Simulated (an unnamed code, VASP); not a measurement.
# CuCl in two plane-wave programs

Wanted: the spread between two codes on one cell, functional and k mesh. The cell is generated by rule, not measured, and may not be a known phase. The cell is taken from a series of runs on this material, whose earlier steps may have relaxed, scaled, displaced or heated it; both programs get it as it stands.

Program: the unnamed code. Level of theory: plane waves, with VASP 6.6.1 beside it; PBEsol. Results are calculated unless marked as measured.

## 1. The structure

Symmetry: P4/nmm, No. 129, tetragonal system. Conventional cell: a = 3.685 Å, b = 3.685 Å, c = 5.733 Å, α = 90.00°, β = 90.00°, γ = 90.00°. Cu has 4 Cl at 2.36 Å and 4 Cu at 2.61 Å nearest. Nearest to Cl lie 4 Cu at 2.36 Å. Farther neighbours and most contacts between anions are not listed.

## 2. The unnamed code: relaxation of cell and atoms, PBEsol, pair 1

The unnamed code runs on its PAW soft_1 files.

The relaxed volume is the usual yardstick between codes: in a stiff, nearly cubic crystal its relative difference is about their pressure difference at one cell divided by the bulk modulus.

The input, input.yaml:

```yaml
crystal:
  lattice:
    - [3.6851657542, 0.0, 0.0]
    - [0.0, 3.6851657542, 0.0]
    - [0.0, 0.0, 5.733305192]
  atoms:
    - { symbol: Cu, position: [0.0, 0.0, 0.0] }
    - { symbol: Cu, position: [0.5, 0.5, 0.0] }
    - { symbol: Cl, position: [0.0, 0.5, 0.2569282533] }
    - { symbol: Cl, position: [0.5, 0.0, 0.7430717467] }
kpoints:
  mp_grid: { grid: [6, 6, 4] }
hamiltonian:
  xc: pbesol
  pseudopotentials: { kind: paw, paw: { folder: soft_1 }, xc_functional: pbe }
scf:
  occupations: { method: fixed }
output:
  forces: true
  stress: true
  eigenvalues: true
relax:
  adjacent_minimum: "off"
  f_tol: 0.001
  max_steps: 60
  cell: { stress_tol: 0.01 }
```

On the command line:

```sh
$ dft run input.yaml --threads 4 --pin off --max-ram 10240MiB --backend cpu --events-out ev --progress --plain --runs-dir out
```

Numbers of over 12 decimals in the logs are rounded to 6 here.

What it wrote:

```text
Engine: dft, aarch64-unknown-linux-gnu
Pseudopotentials: kind: paw
Pseudopotential: Cu, paw, valence charge 19, recommended cutoff 420 eV (normal), soft_1/Cu.paw
Pseudopotential: Cl, paw, valence charge 7, recommended cutoff 420 eV (normal), soft_1/Cl.paw
Functional definition: PBEsol
  exchange = pbesol_x
  correlation = pbesol_c
Crystal: 4 atoms, lattice volume = 77.861 Å³
Basis set: ecut = 420 eV, 1531 PW (Γ), exchange–correlation on 50×50×80 points (8 copies of the dense FFT grid, shifted against one another)
Bands: 32, of which v1, the nominal top of the filled ones, is band 26 counted from 1 (25 counted from 0)
Symmetry: 16 space group operations
Space group: P4/nmm (ITA 129), of the structure as read, at distance tolerance 4.3e-5 Å
k-points: 30 of 144
Non-local potential: Cu, projectors of the file, l = 0: 3, l = 1: 2, l = 2: 3, l = 3: 1
Non-local potential: Cl, projectors of the file, l = 0: 2, l = 1: 2, l = 2: 1
PAW form: soft (Blöchl's): semilocal exchange-correlation on the pseudo side does not see the compensation charge
PAW frozen core: Cu, regenerated for the run's functional, and the local potential with it (the file was generated under x = pbe(κ = 0.804, μ = 0.219515), c = pbe(β = 0.066725))
PAW frozen core: Cl, regenerated for the run's functional, and the local potential with it (the file was generated under x = pbe(κ = 0.804, μ = 0.219515), c = pbe(β = 0.066725))
PAW one-centre angular grid: Cu, 590 points (default); XC on 64 Gauss nodes
PAW one-centre angular grid: Cl, 110 points (default); XC on 64 Gauss nodes
Initial density: superposition of atomic densities (chi_scale 0.1, normalization cell, long waves kept (reshape's long-wave potential 0.25 eV rms))
Initial wavefunctions: pseudopotential atomic-orbital guess
Functional: x = pbesol(κ = 0.804, μ = 0.123457), c = pbesol(β = 0.046)
SCF iter   1: F=—  HF=-15303.639853 eV  |F-HF|=—  |Δ(HF+E_count)|=         —  Δρ=1.02e-1  dr2=1.34e1  ethr=3.10e-3  ⟨swp⟩=4.8  Hψ=3615  notcnv=0  defer=113
preconditioner: auto → Resta (q_TF=auto, 2.551 Å⁻¹)  ε∞=6.1  [insulator: Δε(μ)=1.803 eV  Ē_g=11.160 eV  n_scr=20 (ndim 8)  ℏωp=25.2 eV  f_vac=0.179  ε∞_Penn≈6.1]
SCF iter   2: F=—  HF=-15301.197930 eV  |F-HF|=—  |Δ(HF+E_count)|=    2.44e0  Δρ=6.77e-2  dr2=2.01e0  ethr=3.10e-3  ⟨swp⟩=3.1  Hψ=2238  notcnv=0  defer=110
SCF iter   3: F=—  HF=-15300.689421 eV  |F-HF|=—  |Δ(HF+E_count)|=   5.09e-1  Δρ=2.33e-2  dr2=1.06e0  ethr=3.10e-3  ⟨swp⟩=2.0  Hψ=2036  notcnv=0  defer=86
SCF iter   4: F=—  HF=-15300.531984 eV  |F-HF|=—  |Δ(HF+E_count)|=   1.57e-1  Δρ=8.20e-3  dr2=2.34e-1  ethr=2.03e-3  ⟨swp⟩=2.0  Hψ=1265  notcnv=0  defer=117
SCF iter   5: F=—  HF=-15300.518164 eV  |F-HF|=—  |Δ(HF+E_count)|=   1.38e-2  Δρ=4.04e-3  dr2=2.72e-2  ethr=4.50e-4  ⟨swp⟩=2.3  Hψ=1380  notcnv=0  defer=120
SCF iter   6: F=—  HF=-15300.512725 eV  |F-HF|=—  |Δ(HF+E_count)|=   5.44e-3  Δρ=1.93e-3  dr2=2.89e-3  ethr=5.24e-5  ⟨swp⟩=2.2  Hψ=1451  notcnv=0  defer=120
SCF iter   7: F=—  HF=-15300.514265 eV  |F-HF|=—  |Δ(HF+E_count)|=   1.54e-3  Δρ=8.05e-4  dr2=4.20e-4  ethr=5.55e-6  ⟨swp⟩=2.0  Hψ=1446  notcnv=0  defer=120
SCF iter   8: F=—  HF=-15300.514421 eV  |F-HF|=—  |Δ(HF+E_count)|=   1.56e-4  Δρ=1.50e-4  dr2=1.84e-5  ethr=8.08e-7  ⟨swp⟩=2.1  Hψ=1440  notcnv=0  defer=120
SCF iter   9: F=—  HF=-15300.514443 eV  |F-HF|=—  |Δ(HF+E_count)|=   2.13e-5  Δρ=2.51e-5  dr2=3.94e-7  ethr=3.54e-8  ⟨swp⟩=2.0  Hψ=1432  notcnv=0  defer=89
SCF iter  10: F=-15300.514444 eV  HF=-15300.514444 eV  |F-HF|=2.86e-10  |Δ(HF+E_count)|=   1.15e-6  Δρ=3.76e-6  dr2=1.09e-8  ethr=1.92e-10  ⟨swp⟩=12.4  Hψ=5739  notcnv=0
SCF 1 converged in 10 iterations: F = -15300.514444 eV  dr2 = 1.09e-8
  greatest PAW one-centre occupation: 1.000 electrons in one spin orbital (limit 2), on the Cu atom at site 1 (counted from 0), in its partial waves of l = 0
relax step   1: F+E_penalty+E_count = -15300.51444365 eV  Δ(F+E_penalty+E_count) = +0.000e0 eV  max|allowed force component| = 7.208e-4 eV/Å  Δτ_max = 0.0000 Å  P = -0.008 GPa  Ω = 77.861 Å³  (10 SCF iters, dr2 threshold 1.00e-7 eV, accepted)
[...]
relax step   2: F+E_penalty+E_count = -15300.51445746 eV  Δ(F+E_penalty+E_count) = -1.381e-5 eV  max|allowed force component| = 5.721e-4 eV/Å  Δτ_max = 0.0004 Å  P = -0.005 GPa  Ω = 77.838 Å³  energy of the carried Pulay correction = +1.231e-5 eV  (6 SCF iters, dr2 threshold 5.90e-10 eV, accepted)
[...]
relax step   3: F+E_penalty+E_count = -15300.51453925 eV  Δ(F+E_penalty+E_count) = -8.179e-5 eV  max|allowed force component| = 5.581e-5 eV/Å  Δτ_max = 0.0025 Å  P = +0.006 GPa  Ω = 77.693 Å³  energy of the carried Pulay correction = +8.953e-5 eV  (8 SCF iters, dr2 threshold 4.23e-10 eV, accepted)
[...]
relax step   4: F+E_penalty+E_count = -15300.51444716 eV  Δ(F+E_penalty+E_count) = +9.209e-5 eV  max|allowed force component| = 4.655e-5 eV/Å  Δτ_max = 0.0000 Å  P = +0.006 GPa  Ω = 77.693 Å³  stress off target by 8.97e-3 GPa  SCF on the basis re-selected at this cell (its energy is not comparable with the rows above)  (7 SCF iters)
basis re-selected at this cell: Δ(F+E_penalty+E_count) = +9.209e-5 eV, ΔP = +0.000 GPa vs the last step (what re-selecting the basis moved, of the pressure what is left beyond the Pulay correction that the steps carried, after the strain that the cell walked since its last selection, with what the two solves' SCF thresholds leave and, on support functions, any second-order correction that the steps lacked; it is no m [...]
SCF converged after 7 iterations
Free energy (F): -15300.514447 eV
Harris-Foulkes:  -15300.514447 eV  (|F-HF|=3.64e-12)
Internal energy: -15300.514447 eV  (E = F + TS)
E sigma→0 (E₀):  -15300.514447 eV
Fermi energy:    6.665631 eV
--- Per-component energies (eV) ---
  E_band       = -1062.702085
  E_kinetic    = 826.307350
  E_local      = -14885.981056  (includes V_loc(G=0)·N_el)
  E_nonlocal   = 1873.260260
  E_hartree    = 6521.714511
  E_xc         = -346.249046
  E_vxc        = -405.078168  (∫ρ·V_xc dr)
  E_paw        = -4856.942928  (= ΣΔE_a)
  E_vpaw       = -1514.641572  (= ΣTr[D̂ρ^β])
  E_aug_tail   = 0.002064  (compensation charges beyond the density's cutoff)
  E_ewald      = -4433.194871
  E_core_change = 0.569270  (= ΣΔE_core)
  E_smearing   = -0.000000  (= −TS)
  E_closure    = 0.000000  (closes the sum)
  Σ components = -15300.514447   (vs F -15300.514447, Δ=0.00e0)
--- Forces (eV/Å), atoms counted from 1 ---
  atom   1  Cu     0.00000000     0.00000000     0.00000000
  atom   2  Cu     0.00000000     0.00000000    -0.00000000
  atom   3  Cl    -0.00000000     0.00000000    -0.00004655
  atom   4  Cl     0.00000000     0.00000000     0.00004655
  max |Σ_I F_I| component: 4.16e-17 eV/Å
--- Stress (GPa, compression-positive) ---
        0.008971       0.000000       0.000000
        0.000000       0.008971       0.000000
        0.000000       0.000000       0.000758
  P = ⅓ Tr σ = 0.0062 GPa (0.062 kbar)
--- Band table (eV; the first three rows and the last of 30) ---
  k-point 0: bands = [... 22 lower, 5.8933, 6.3498, 6.6656, 6.6656, 7.7198, 10.9099, 12.2075, 13.2200, ... 2 higher]
  k-point 1: bands = [... 22 lower, 5.9104, 6.3498, 6.5981, 6.5981, 8.3063, 10.8721, 12.3427, 13.4126, ... 2 higher]
  k-point 2: bands = [... 22 lower, 5.9315, 6.3498, 6.5271, 6.5271, 8.9818, 10.7040, 12.6001, 13.1043, ... 2 higher]
  k-point 29: bands = [... 22 lower, 5.6436, 5.6436, 6.3787, 6.3787, 11.3951, 11.3951, 12.2441, 12.2441, ... 2 higher]
--- Relaxed structure (3 steps of the walk, 3 accepted, 1 SCFs on fresh bases) ---
  F+E_penalty+E_count = -15300.51444716 eV   max|allowed force component| = 4.655e-5 eV/Å   (the final SCF, on the basis selected at the relaxed cell)
  cell:  # Å, volume = 77.6932 Å³
    - [3.685234, 0, 0.0]
    - [0, 3.685234, 0.0]
    - [0.0, 0.0, 5.720747]
  atoms:
    - { symbol: Cu, position: [0, 0, 0] }
    - { symbol: Cu, position: [0.5, 0.5, 0] }
    - { symbol: Cl, position: [0, 0.5, 0.257439] }
    - { symbol: Cl, position: [0.5, 0, 0.742561] }
```

Elapsed: 5.5 s, on 4 threads of Arm Neoverse V1, shared host; peak memory 0.41 GiB.

In the SCF lines HF is the Harris–Foulkes energy and dr2 the Hartree energy of the density residual, in eV; the loop may stop once dr2 is under the threshold and the program's other checks hold. Hψ counts applications of the Hamiltonian.

## 3. VASP: relaxation of cell and atoms, PBEsol, pair 1

The same cell, functional and mesh now go to VASP, with its own data sets.

Lines of VASP's logs that name or quote its potential files are left out.

The input, INCAR:

```
SYSTEM = CuCl
PREC = Accurate
ENCUT = 600
EDIFF = 1E-07
NELM = 120
ISMEAR = 0
SIGMA = 0.01
LREAL = .FALSE.
ALGO = Normal
GGA = PS
NBANDS = 24
LASPH = .TRUE.
LORBIT = 11
LWAVE = .FALSE.
LCHARG = .FALSE.
ISIF = 3
IBRION = 2
NSW = 80
EDIFFG = -0.005
GGA_COMPAT = .FALSE.
NELMIN = 4
EFERMI = MIDGAP
KPAR = 2
```

The input, POSCAR:

```
CuCl
1.0
    3.6851660000      0.0000000000      0.0000000000
    0.0000000000      3.6851660000      0.0000000000
    0.0000000000      0.0000000000      5.7333050000
Cu Cl
2 2
Direct
    0.0000000000      0.0000000000      0.0000000000
    0.5000000000      0.5000000000      0.0000000000
    0.0000000000      0.5000000000      0.2569282464
    0.5000000000      0.0000000000      0.7430717536
```

The input, KPOINTS:

```
Automatic mesh
0
Gamma
6 6 4
0 0 0
```

Potentials, in the order of the species: Cu and Cl (PBE family, release 64).

On the command line:

```sh
$ mpirun -np 2 vasp_std
```

What it wrote:

```text
[banner, memory and clock lines left out]
running    2 mpi-ranks, on    1 nodes
 distrk:  each k-point on    1 cores,    2 groups
 distr:  one band on    1 cores,    1 groups

 POSCAR found type information on POSCAR CuCl
 POSCAR found :  2 types and       4 ions
|                                                                             |
|               ----> ADVICE to this user running VASP <----                  |
|                                                                             |
|     You enforced a specific xc type in the INCAR file but a different       |
|     [... a line on the potential file left out ...]
|     I HOPE YOU KNOW WHAT YOU ARE DOING!                                     |
|                                                                             |

 LDA part: xc-table for (Slater+PW92), standard interpolation
 POSCAR, INCAR and KPOINTS ok, starting setup
 FFT: planning ... GRIDC
 FFT: planning ... GRID_SOFT
 FFT: planning ... GRID
 WAVECAR not read
 entering main loop
       N       E                     dE             d eps       ncg     rms          rms(c)
DAV:   1     0.325384067546E+03    0.32538E+03   -0.17997E+04  1440   0.206E+03
DAV:   2     0.298172556942E+02   -0.29557E+03   -0.28311E+03  1440   0.387E+02
DAV:   3    -0.128621896452E+02   -0.42679E+02   -0.41806E+02  2080   0.164E+02
DAV:   4    -0.147063427134E+02   -0.18442E+01   -0.18391E+01  1744   0.338E+01
DAV:   5    -0.147900508468E+02   -0.83708E-01   -0.83684E-01  2224   0.672E+00    0.101E+01
DAV:   6    -0.144312135213E+02    0.35884E+00   -0.10611E+01  2080   0.731E+01    0.671E+00
DAV:   7    -0.140150268195E+02    0.41619E+00   -0.26529E+00  1744   0.447E+01    0.350E+00
DAV:   8    -0.140233797544E+02   -0.83529E-02   -0.20032E-01  2400   0.672E+00    0.923E-01
DAV:   9    -0.140094883797E+02    0.13891E-01   -0.64098E-02  2128   0.625E+00    0.282E-01
DAV:  10    -0.140099741484E+02   -0.48577E-03   -0.51332E-03  1784   0.437E-01    0.173E-01
DAV:  11    -0.140100831022E+02   -0.10895E-03   -0.39449E-04  2056   0.174E-01    0.574E-02
DAV:  12    -0.140100719782E+02    0.11124E-04   -0.68033E-05  2256   0.729E-02    0.305E-02
DAV:  13    -0.140100624937E+02    0.94845E-05   -0.70693E-05  2344   0.192E-01    0.122E-02
DAV:  14    -0.140100672406E+02   -0.47470E-05   -0.19514E-05  2240   0.398E-02    0.108E-02
DAV:  15    -0.140100669269E+02    0.31369E-06   -0.70101E-07  1968   0.129E-02    0.624E-03
DAV:  16    -0.140100660785E+02    0.84838E-06   -0.13284E-06  2136   0.271E-02    0.283E-03
DAV:  17    -0.140100660049E+02    0.73628E-07   -0.68274E-07  1816   0.131E-02
   1 F= -.14010066E+02 E0= -.14010066E+02  d E =-.140101E+02
[...]
2 F= -.14010172E+02 E0= -.14010172E+02  d E =-.105891E-03
[...]
3 F= -.14010185E+02 E0= -.14010185E+02  d E =-.119124E-03
 curvature:  -0.39 expect dE=-0.324E-05 dE for cont linesearch -0.200E-05
 ZBRENT: interpolating
 opt :   0.6917  next Energy=   -14.010187 (dE=-0.121E-03)
 bond charge predicted
       N       E                     dE             d eps       ncg     rms          rms(c)
DAV:   1    -0.140102189669E+02   -0.33799E-04   -0.65929E-04  1872   0.456E-01    0.469E-02
DAV:   2    -0.140101936662E+02    0.25301E-04   -0.27975E-04  1800   0.398E-01    0.152E-02
DAV:   3    -0.140101850179E+02    0.86483E-05   -0.48922E-05  1992   0.191E-01    0.807E-03
DAV:   4    -0.140101844435E+02    0.57445E-06   -0.41791E-06  2216   0.167E-02    0.474E-03
DAV:   5    -0.140101844106E+02    0.32844E-07   -0.70375E-08   976   0.823E-03
   4 F= -.14010184E+02 E0= -.14010184E+02  d E =-.118406E-03
 curvature:  -0.35 expect dE=-0.140E-05 dE for cont linesearch -0.109E-05
 trial: gam=-0.08810 g(F)=  0.134E-05 g(S)=  0.270E-05 ort = 0.313E-04 (trialstep = 0.938E+00)
 search vector abs. value=  0.923E-06
 reached required accuracy - stopping structural energy minimisation
```

OUTCAR, selected parts (step 3):

```text
ion  position               nearest neighbor table
   1  0.000  0.000  0.000-   3 2.36   4 2.36   3 2.36   4 2.36   2 2.61   2 2.61   2 2.61   2 2.61

  LATTYP: Found a simple tetragonal cell.
 ALAT       =     3.6851660000
 C/A-ratio  =     1.5557793055

 Subroutine GETGRP returns: Found 16 space group operations
 (whereof  8 operations were pure point group operations)

The static configuration has the point symmetry D_2d.
 The point group associated with its full space group is D_4h.

 Found     30 irreducible k-points:

   k-points           NKPTS =     30   k-points in BZ     NKDIM =     30   number of bands    NBANDS=     24

   dimension x,y,z NGX =    30 NGY =   30 NGZ =   48
   dimension x,y,z NGXF=    60 NGYF=   60 NGZF=   96

   ENCUT  =  600.0 eV  44.10 Ry    6.64 a.u.   7.36  7.36 11.45*2*pi/ulx,y,z

   NELECT =      36.0000    total number of electrons

 k-points in reciprocal lattice and weights: Automatic mesh
   0.00000000  0.00000000  0.00000000       0.007
   0.16666667  0.00000000  0.00000000       0.028
   0.33333333  0.00000000  0.00000000       0.028
   0.50000000  0.00000000  0.00000000       0.014
   0.16666667  0.16666667  0.00000000       0.028
   0.33333333  0.16666667  0.00000000       0.056
   0.50000000  0.16666667  0.00000000       0.028
   0.33333333  0.33333333  0.00000000       0.028
   0.50000000  0.33333333  0.00000000       0.028
[...]
0.50000000  0.33333333  0.50000000       0.028
   0.50000000  0.50000000  0.50000000       0.007

 average (electrostatic) potential at core
       1 -66.4419       2 -66.4419       3 -93.1996       4 -93.1996

 E-fermi :   3.7384

 k-point     1 :       0.0000    0.0000    0.0000
  band No.  band energies     occupation
    ...
     14       2.4421      2.00000
     15       2.4421      2.00000
     16       2.8947      2.00000
     17       3.2035      2.00000
     18       3.2035      2.00000
     19       4.2732      0.00000
     20       7.4731      0.00000
     21       8.8197      0.00000
     22       9.8314      0.00000
     23       9.8314      0.00000
    ...

 k-point     2 :       0.1667    0.0000    0.0000
  band No.  band energies     occupation
    ...
     14       2.3499      2.00000
     15       2.7292      2.00000
     16       2.8334      2.00000
     17       2.9772      2.00000
     18       3.1655      2.00000
     19       4.9494      0.00000
     20       7.9007      0.00000
     21       8.4661      0.00000
     22      10.1554      0.00000
     23      10.4554      0.00000
    ...

 k-point     3 :       0.3333    0.0000    0.0000
  band No.  band energies     occupation
    ...
     14       2.0060      2.00000
     15       2.7471      2.00000
     16       2.8101      2.00000
     17       2.8141      2.00000
     18       3.0576      2.00000
     19       6.1262      0.00000
     20       7.7971      0.00000
     21       8.6954      0.00000
     22      10.6925      0.00000
     23      10.9661      0.00000
    ...

  Total        0.0105660      0.0105660     -0.0006141      0.0000000      0.0000000     -0.0000000
  in kB        0.2169916      0.2169916     -0.0126115      0.0000000      0.0000000     -0.0000000
  external PRESSURE =       0.1404573 kB  Pullay stress =       0.0000000 kB

  energy-cutoff  :      600.00
  volume of cell :       78.01
      direct lattice vectors                 reciprocal lattice vectors
     3.687739404  0.000000000 -0.000000000     0.271168836  0.000000000  0.000000000
     0.000000000  3.687739404  0.000000000     0.000000000  0.271168836  0.000000000
    -0.000000000  0.000000000  5.736632063     0.000000000  0.000000000  0.174318309

 POSITION                                       TOTAL-FORCE (eV/Angst)
 -----------------------------------------------------------------------------------
      0.00000      0.00000      0.00000         0.000000     -0.000000      0.000000
      1.84387      1.84387     -0.00000         0.000000      0.000000      0.000000
      3.68774      1.84387      1.47488        -0.000000      0.000000      0.003722
      1.84387      0.00000      4.26176         0.000000     -0.000000     -0.003722
 -----------------------------------------------------------------------------------
    total drift:                                0.000000      0.000000      0.000000

  FREE ENERGIE OF THE ION-ELECTRON SYSTEM (eV)
  ---------------------------------------------------
  free  energy   TOTEN  =       -14.0101844106 eV

  energy  without entropy=      -14.0101844106  energy(sigma->0) =      -14.01018441

 reached required accuracy - stopping structural energy minimisation

 total charge
# of ion       s       p       d       tot
------------------------------------------
    1        0.307   0.319   9.355   9.981
    2        0.307   0.319   9.355   9.981
    3        1.586   3.447   0.000   5.033
    4        1.586   3.447   0.000   5.033
--------------------------------------------------
tot          3.786   7.532  18.710  30.028

[... 3 further parts left out ...]
```

CONTCAR:

```
CuCl
   1.00000000000000
     3.6877394038083997    0.0000000000000000   -0.0000000000000000
     0.0000000000000000    3.6877394038083997    0.0000000000000000
    -0.0000000000000000    0.0000000000000000    5.7366320630770726
  Cu              Cl
     2     2
Direct
     0.0000000000000000    0.0000000000000000    0.0000000000000000
     0.5000000000000000    0.5000000000000000    0.0000000000000000
     1.0000000000000000    0.5000000000000000    0.2570979116788613
     0.5000000000000000    0.0000000000000000    0.7429020883211388
```

This run has no spin polarisation, so a moment on Cu, if there is one, isn't seen.

## 4. Side by side

Known differences besides the potentials themselves: fixed occupations in the unnamed code, narrow Gaussian smearing in VASP; the data sets hold 52 valence electrons in the unnamed code (on its PAW soft_1 files) and 36 in VASP; the cutoff is 420 eV in the unnamed code and 600 eV in VASP; the unnamed code makes its cores anew for this functional, VASP keeps those of its PBE data sets; the unnamed code adds a Pulay correction to the stress that steers its cell, VASP none. Total energies have different zeros and are not compared.

Compared:

```tsv
quantity	unnamed code	VASP	difference
volume (Å³)	77.69	78.01	-0.41 %
edge a after relaxation, in the typed setting (Å)	3.685	3.688	-0.07 %
edge c after relaxation, in the typed setting (Å)	5.721	5.737	-0.28 %
```

(Part 1 of 2 ends here.)

[Lines on the potential files, build, host, timing and source positions are cut from VASP's logs without a mark.]

[Logs are printed without paths, hosts, clocks, repeated set-up lines and the standing remarks that a program may print on its own settings, such as how far it seeks lower states.]

[Hosts, paths, dates, database ids (printed as entryN), source tags and the programs' standing remarks are cut or masked in the printed files.]

[VASP runs that did not converge can be left out without a line of their own.]
